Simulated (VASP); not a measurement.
Band gaps of SrO (space group Fm-3m) from VASP (PAW), without and with spin-orbit coupling. Semilocal levels are at their own relaxed cell, hybrids and mBJ at PBE's; 0.00 means no gap at that level.

The cell of the LDA run:

```yaml
crystal:
  lattice:
    - [0.00000, 2.53884, 2.53884]
    - [2.53884, 0.00000, 2.53884]
    - [2.53884, 2.53884, 0.00000]
  atoms:
    - { symbol: Sr, position: [0.50000, 0.50000, 0.50000] }
    - { symbol: O, position: [0.00000, 0.00000, 0.00000] }
```

```csv
level,gap without SOC (eV),gap with SOC (eV)
LDA,3.068,___
```

Problem. What belongs in the gaps?

Solution. 
- LDA, gap with SOC (eV): 3.045

Only levels that ran to the end are used. Left out are those held back, those with too coarse a band path, GW runs whose mesh misses a band edge, hybrids' fits of cells that aren't cubic and levels without matching references; a question may draw on a part of the rest.

The structure comes from a computed database's SrO entry (Fm-3m); how it stands against other phases isn't given here. It was relaxed first, which changed the volume by -5 %. Symmetry was kept, so distortions that lower it aren't found.
